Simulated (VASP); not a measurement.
# Ba3N2 (P-62m) in VASP: a series of runs

Ba3N2 is run at these levels: PBE; tasks: single point.

Everything below comes from runs of VASP 6.6.1. Logs are shortened: lines on timing, memory, paths and dates and some standing lists are left out, and cuts for length are marked.

**1. The cell of the first run**

It takes space group P-62m (No. 189, hexagonal). The conventional cell has a = 7.013 Å, b = 7.013 Å, c = 3.590 Å, α = 90.00°, β = 90.00°, γ = 120.00°. Ba (site symmetry m2m) has 4 N at 2.79 Å and 6 Ba at 3.59 to 3.69 Å within 3.7 Å. Within 3.7 Å of N (site symmetry -6) lie 6 Ba at 2.79 Å and 2 N at 3.59 Å.

**2. Single point, PBE, collinear spin, ferromagnetic start (atoms taken out)**

INCAR reads:

```
SYSTEM = Ba3N2
PREC = Accurate
ENCUT = 520
EDIFF = 1E-6
ISMEAR = 0
SIGMA = 0.1
LREAL = .FALSE.
LASPH = .TRUE.
NELM = 150
ALGO = Normal
ISIF = 2
LWAVE = .FALSE.
LCHARG = .FALSE.
ISPIN = 2
MAGMOM = 0 0 0 0.23 0.23
LORBIT = 11
GGA = PE
NBANDS = 32
```

KPOINTS reads:

```
regular mesh
0
G
  6 6 10
  0 0 0
```

POSCAR reads:

```
Ba3N2
1.0
    7.0134012814      0.0000000000      0.0000000000
   -3.5067006407      6.0737836766      0.0000000000
    0.0000000000      0.0000000000      3.5899913848
Ba N
3 2
Direct
    0.5947635412      0.0000000000      0.0000000000
    0.4052364588      0.4052364588      0.0000000000
    0.0000000000      0.5947635412      0.0000000000
    0.6666666667      0.3333333333      0.5000000000
    0.3333333333      0.6666666667      0.5000000000
```

Potentials or basis: VASP PAW PBE potentials, release 64 (Ba_sv, N).

Started as:

```console
$ cat potpaw_PBE.64/Ba_sv/POTCAR potpaw_PBE.64/N/POTCAR > POTCAR
$ mpirun -np 1 vasp_std > vasp.out
```

OUTCAR:

```text
SYSTEM = Ba3N2
   PREC = Accurate
   ENCUT = 520
   EDIFF = 1E-6
   ISMEAR = 0
   LREAL = .FALSE.
   LASPH = .TRUE.
   NELM = 150
   ISIF = 2
   ISPIN = 2
   LORBIT = 11
   GGA = PE

 ion  position               nearest neighbor table
   1  0.595  0.000  0.000-   4 2.79   4 2.79   5 2.79   5 2.79   3 3.69   2 3.69   3 3.69   2 3.69

   2  0.405  0.405  0.000-   5 2.79   5 2.79   4 2.79   4 2.79   1 3.69   1 3.69   3 3.69   3 3.69

   3  0.000  0.595  0.000-   5 2.79   5 2.79   4 2.79   4 2.79   1 3.69   1 3.69   2 3.69   2 3.69

   4  0.667  0.333  0.500-   1 2.79   1 2.79   3 2.79   3 2.79   2 2.79   2 2.79
   5  0.333  0.667  0.500-   3 2.79   3 2.79   1 2.79   1 2.79   2 2.79   2 2.79

  LATTYP: Found a hexagonal cell.
 ALAT       =     7.0134012814
 C/A-ratio  =     0.5118759416

  Lattice vectors:

 A1 = (   7.0134012814,   0.0000000000,   0.0000000000)
 A2 = (  -3.5067006407,   6.0737836766,   0.0000000000)
 A3 = (   0.0000000000,   0.0000000000,   3.5899913848)

Analysis of symmetry for initial positions (statically):
=====================================================================
 Subroutine PRICEL returns:
 Original cell was already a primitive cell.

 Routine SETGRP: Setting up the symmetry group for a
 hexagonal supercell.

 Subroutine GETGRP returns: Found 12 space group operations
 (whereof 12 operations were pure point group operations)
 out of a pool of 24 trial point group operations.

The static configuration has the point symmetry D_3h.

Analysis of symmetry for dynamics (positions and initial velocities):
=====================================================================
 Subroutine PRICEL returns:
 Original cell was already a primitive cell.

 Routine SETGRP: Setting up the symmetry group for a
 hexagonal supercell.

 Subroutine GETGRP returns: Found 12 space group operations
 (whereof 12 operations were pure point group operations)
 out of a pool of 24 trial point group operations.

The dynamic configuration has the point symmetry D_3h.

Analysis of structural, dynamic, and magnetic symmetry:
=====================================================================
 Subroutine PRICEL returns:
 Original cell was already a primitive cell.

 Routine SETGRP: Setting up the symmetry group for a
 hexagonal supercell.

 Subroutine GETGRP returns: Found 12 space group operations
 (whereof 12 operations were pure point group operations)
 out of a pool of 24 trial point group operations.

The overall configuration has the point symmetry D_3h.

 Subroutine INISYM returns: Found 12 space group operations
 (whereof 12 operations are pure point group operations),
 and found     1 'primitive' translations

----------------------------------------------------------------------------------------

                                     Primitive cell

  volume of cell :     152.9260

  direct lattice vectors                    reciprocal lattice vectors
     7.013401281  0.000000000  0.000000000     0.142584170  0.082321009  0.000000000
    -3.506700641  6.073783677  0.000000000     0.000000000  0.164642018  0.000000000
     0.000000000  0.000000000  3.589991385     0.000000000  0.000000000  0.278552200

  length of vectors
     7.013401281  7.013401281  3.589991385     0.164642018  0.164642018  0.278552200

  position of ions in fractional coordinates (direct lattice)
     0.594763541  0.000000000  0.000000000
     0.405236459  0.405236459  0.000000000
     0.000000000  0.594763541  0.000000000
     0.666666667  0.333333333  0.500000000
     0.333333333  0.666666667  0.500000000

  ion indices of the primitive-cell ions
   primitive index   ion index
                 1           1
                 2           2
                 3           3
                 4           4
                 5           5

----------------------------------------------------------------------------------------

 KPOINTS: regular mesh

Automatic generation of k-mesh.
 Grid dimensions read from file:
 generate k-points for:    6    6   10

 Generating k-lattice:

  Cartesian coordinates                     Fractional coordinates (reciprocal lattice)
     0.023764028  0.013720168  0.000000000     0.166666667  0.000000000  0.000000000
     0.000000000  0.027440336  0.000000000     0.000000000  0.166666667  0.000000000
     0.000000000  0.000000000  0.027855220     0.000000000  0.000000000  0.100000000

  Length of vectors
     0.027440336  0.027440336  0.027855220

  Shift w.r.t. Gamma in fractional coordinates (k-lattice)
     0.000000000  0.000000000  0.000000000

 Subroutine IBZKPT returns following result:
 ===========================================

 Found     42 irreducible k-points:

 Following reciprocal coordinates:
            Coordinates               Weight
  0.000000  0.000000  0.000000      1.000000
  0.166667  0.000000  0.000000      6.000000
  0.333333  0.000000  0.000000      6.000000
  0.500000 -0.000000  0.000000      3.000000
  0.166667  0.166667  0.000000      6.000000
  0.333333  0.166667  0.000000     12.000000
[... 16 lines left out ...]
  0.166667  0.000000  0.300000     12.000000
  0.333333  0.000000  0.300000     12.000000
 [... further k-points ...]
   k-points           NKPTS =     42   k-points in BZ     NKDIM =     42   number of bands    NBANDS=     32
   number of dos      NEDOS =    301   number of ions     NIONS =      5
   total plane-waves  NPLWV =  81648
   dimension x,y,z NGX =    54 NGY =   54 NGZ =   28
   dimension x,y,z NGXF=   108 NGYF=  108 NGZF=   56
   ions per type =               3   2
   NGX,Y,Z   is equivalent  to a cutoff of  12.80, 12.80, 12.97 a.u.
   NGXF,Y,Z  is equivalent  to a cutoff of  25.60, 25.60, 25.93 a.u.
 SYSTEM =  Ba3N2
   PREC   = accura    normal or accurate (medium, high low for compatibility)
   ISTART =      0    job   : 0-new  1-cont  2-samecut
   ICHARG =      2    charge: 1-file 2-atom 10-const
   ISPIN  =      2    spin polarized calculation?
   LNONCOLLINEAR =      F non collinear calculations
   LSORBIT =      F    spin-orbit coupling
   LASPH  =      T    aspherical Exc in radial PAW
   ENCUT  =  520.0 eV  38.22 Ry    6.18 a.u.  13.04 13.04  6.68*2*pi/ulx,y,z
   NELM   =    150;   NELMIN=  2; NELMDL= -5     # of ELM steps
   EDIFF  = 0.1E-05   stopping-criterion for ELM
   LREAL  =      F    real-space projection
   EDIFFG = 0.1E-04   stopping-criterion for IOM
   NSW    =      0    number of steps for IOM
   IBRION =     -1    ionic relax: 0-MD 1-quasi-New 2-CG
   NFREE  =      0    steps in history (QN), initial steepest desc. (CG)
   ISIF   =      2    stress and relaxation
   ISYM   =      2    0-nonsym 1-usesym 2-fastsym
   POTIM  = 0.5000    time-step for ionic-motion
   TEBEG  =    0.0;   TEEND  =   0.0 temperature during run
   PSTRESS=    0.0 pullay stress
   NELECT =      40.0000    total number of electrons
   NUPDOWN=      -1.0000    fix difference up-down
   EMIN   =  10.00;   EMAX   =-10.00  energy-range for DOS
   EFERMI =   0.00;   METHOD = LEGACY
   ISMEAR =     0;   SIGMA  =   0.10  broadening in eV -4-tet -1-fermi 0-gaus
   EFERMI_NEDOS =   21; number of points for ismear=-14 and -15
   IALGO  =     38    algorithm
   IMIX   =      4    mixing-type and parameters
     AMIX     =   0.40;   BMIX     =  1.00
     AMIX_MAG =   1.60;   BMIX_MAG =  1.00
  volume/ion in A,a.u.               =      30.59       206.40
  Fermi-wavevector in a.u.,A,eV,Ry     =   1.046970  1.978487 14.913982  1.096147
  Thomas-Fermi vector in A             =   2.181831
   LORBIT       =     11    0 simple, 1 ext, 2 COOP (PROOUT), +10 PAW based schemes
   GGA     = PE    functional components
   LHFCALC =     F    Hartree Fock is set to
   AEXX    =    0.0000 exact exchange contribution
   IVDW    =     0    specifies the selected vdW correction
   LEPSILON=     F    determine dielectric tensor
   LRPA    =     F    only Hartree local field effects (RPA)
 spin polarized calculation
 Gauss-broadening in eV      SIGMA  =   0.10
  energy-cutoff  :      520.00
  volume of cell :      152.93
 maximum number of plane-waves:      4153
 NGX is ok and might be reduce to    54
   NGX = 27   NGY = 27   NGZ = 13

 number of electron      39.9999999 magnetization      -0.0135365

 number of electron      39.9999999 magnetization       0.0106222

 Free energy of the ion-electron system (eV)
  ---------------------------------------------------
  ext. energy  EPLUGINS =         0.00000000
  ---------------------------------------------------
  free energy    TOTEN  =       -23.03946451 eV

  energy without entropy =      -23.01413035  energy(sigma->0) =      -23.02679743

 E-fermi :   2.1148     XC(G=0):  -8.4664

 val. band max:        2.1109754402   @ k =   0.0000   0.0000   0.4000
 cond. band min:       2.1150993142   @ k =   0.5000  -0.0000   0.1000
 fundamental gap:      0.0041238740
 Fermi energy:         2.1148335051

 spin component 1

 k-point     1 :       0.0000    0.0000    0.0000
  band No.  band energies     occupation
      1     -25.2777      1.00000
      2     -25.0646      1.00000
      3     -25.0646      1.00000
      4     -12.2443      1.00000
      5     -11.0038      1.00000
      6     -11.0038      1.00000
[... 24 lines left out ...]
     31       7.3668      0.00000
     32       7.9638      0.00000

 k-point     2 :       0.1667    0.0000    0.0000
  band No.  band energies     occupation
      1     -25.2652      1.00000
      2     -25.0775      1.00000
      3     -25.0653      1.00000
      4     -12.1878      1.00000
      5     -11.0943      1.00000
      6     -10.9286      1.00000
[... 24 lines left out ...]
     31       7.5764      0.00000
     32       7.7711      0.00000
[... 733 lines left out ...]
     31       8.2042      0.00000
     32       8.3585      0.00000

 k-point    24 :       0.3333    0.0000    0.3000
  band No.  band energies     occupation
      1     -25.1137      1.00000
      2     -24.9996      1.00000
      3     -24.9583      1.00000
      4     -11.5421      1.00000
      5     -11.5298      1.00000
      6     -10.8378      1.00000
[... 24 lines left out ...]
     31       7.8590      0.00000
     32       8.3837      0.00000

 [... further k-points ...]

 spin component 2

 k-point     1 :       0.0000    0.0000    0.0000
  band No.  band energies     occupation
      1     -25.2774      1.00000
      2     -25.0643      1.00000
      3     -25.0643      1.00000
      4     -12.2436      1.00000
      5     -11.0031      1.00000
      6     -11.0031      1.00000
[... 24 lines left out ...]
     31       7.3674      0.00000
     32       7.9639      0.00000

 k-point     2 :       0.1667    0.0000    0.0000
  band No.  band energies     occupation
      1     -25.2649      1.00000
      2     -25.0772      1.00000
      3     -25.0650      1.00000
      4     -12.1871      1.00000
      5     -11.0936      1.00000
      6     -10.9279      1.00000
[... 24 lines left out ...]
     31       7.5779      0.00000
     32       7.7721      0.00000
[... 733 lines left out ...]
     31       8.2055      0.00000
     32       8.3610      0.00000

 k-point    24 :       0.3333    0.0000    0.3000
  band No.  band energies     occupation
      1     -25.1134      1.00000
      2     -24.9993      1.00000
      3     -24.9581      1.00000
      4     -11.5415      1.00000
      5     -11.5291      1.00000
      6     -10.8372      1.00000
[... 24 lines left out ...]
     31       7.8596      0.00000
     32       8.3858      0.00000

 [... further k-points ...]

------------------------ aborting loop because EDIFF is reached ----------------------------------------

  FORCE on cell =-STRESS in cart. coord.  units (eV):
  Direction    XX          YY          ZZ          XY          YZ          ZX
  --------------------------------------------------------------------------------------
  -------------------------------------------------------------------------------------
  Total        1.2656538      1.2656538      1.5616134     -0.0000000     -0.0000000      0.0000000
  in kB       13.2600176     13.2600176     16.3607304     -0.0000000     -0.0000000      0.0000000
  external PRESSURE =      14.2935886 kB  Pullay stress =       0.0000000 kB

 VOLUME and BASIS-vectors are now :
 -----------------------------------------------------------------------------
  energy-cutoff  :      520.00
  volume of cell :      152.93
      direct lattice vectors                 reciprocal lattice vectors
     7.013401281  0.000000000  0.000000000     0.142584170  0.082321009  0.000000000
    -3.506700641  6.073783677  0.000000000     0.000000000  0.164642018  0.000000000
     0.000000000  0.000000000  3.589991385     0.000000000  0.000000000  0.278552200

 POSITION                                       TOTAL-FORCE (eV/Angst)
 -----------------------------------------------------------------------------------
      4.17132      0.00000      0.00000         0.148869      0.000000      0.000000
      1.42104      2.46132      0.00000        -0.074435     -0.128924      0.000000
     -2.08566      3.61247      0.00000        -0.074435      0.128924      0.000000
      3.50670      2.02459      1.79500         0.000000     -0.000000      0.000000
     -0.00000      4.04919      1.79500         0.000000      0.000000      0.000000
 -----------------------------------------------------------------------------------
    total drift:                                0.000000      0.000000     -0.000000

  FREE ENERGIE OF THE ION-ELECTRON SYSTEM (eV)
  ---------------------------------------------------
  free  energy   TOTEN  =       -23.0394645077 eV

  energy  without entropy=      -23.0141303532  energy(sigma->0) =      -23.02679743

 total charge

# of ion       s       p       d       tot
------------------------------------------
    1        2.030   5.574   0.431   8.034
    2        2.030   5.574   0.431   8.034
    3        2.030   5.574   0.431   8.034
    4        1.273   2.258   0.000   3.531
    5        1.273   2.258   0.000   3.531
--------------------------------------------------
tot          8.635  21.238   1.292  31.165

 magnetization (x)

# of ion       s       p       d       tot
------------------------------------------
    1        0.000   0.000   0.000   0.000
    2        0.000   0.000   0.000   0.000
    3        0.000   0.000   0.000   0.000
    4        0.000   0.001   0.000   0.001
    5        0.000   0.001   0.000   0.001
--------------------------------------------------
tot          0.000   0.002   0.001   0.003
```

It took 7.4 min on 1 thread of Intel Xeon Platinum 8488C (Sapphire Rapids), shared host; peak memory 0.52 GiB.

What came out:

- Free energy: -23.0395 eV
- Pressure: 1.4 GPa
- Largest force: 0.149 eV/Å
- Band gap on the k mesh: zero (filled and empty bands overlap)
- Net moment: 0.01 μB per cell
- Valence electrons inside the program's atomic spheres: Ba 8.03; N 3.53

Forces in eV/Å, atoms in the order of the input:
```
Ba   0.149  0.000  0.000
Ba  -0.074 -0.129  0.000
Ba  -0.074  0.129  0.000
N    0.000  0.000  0.000
N    0.000  0.000  0.000
```

Stress tensor (GPa, compression positive):
```
1.33 0.00 0.00
0.00 1.33 0.00
0.00 0.00 1.64
```

Levels at points of the mesh, in eV from the Fermi level:
Spin up:
```
           k point  band 18  band 19  band 20  band 21  band 22  band 23
(0.00, 0.00, 0.00)    -0.95    -0.10    -0.10     0.32     1.41     1.82
(0.50, 0.00, 0.00)    -0.58    -0.26    -0.16     0.12     1.35     1.64
(0.00, 0.00, 0.50)    -0.02     0.13     0.13     1.07     1.74     2.71
(0.50, 0.00, 0.50)    -0.83    -0.83    -0.48     1.53     1.83     2.17
```
Spin down:
```csv
k point,band 17,band 18,band 19,band 20,band 21,band 22,band 23,band 24
"(0.00, 0.00, 0.00)",-0.99,-0.95,-0.10,-0.10,0.32,1.41,1.83,1.83
"(0.50, 0.00, 0.00)",-0.81,-0.58,-0.26,-0.16,0.13,1.35,1.64,1.97
"(0.00, 0.00, 0.50)",-1.93,-0.02,0.13,0.13,1.08,1.75,2.71,2.71
"(0.50, 0.00, 0.50)",-1.26,-0.83,-0.83,-0.48,1.53,1.85,2.18,2.74
```

Caveat: the cell differs from its parent crystal (atoms taken out); spin-orbit coupling is left out, which moves the levels of the heavy elements.

[end of part 1 of 2]
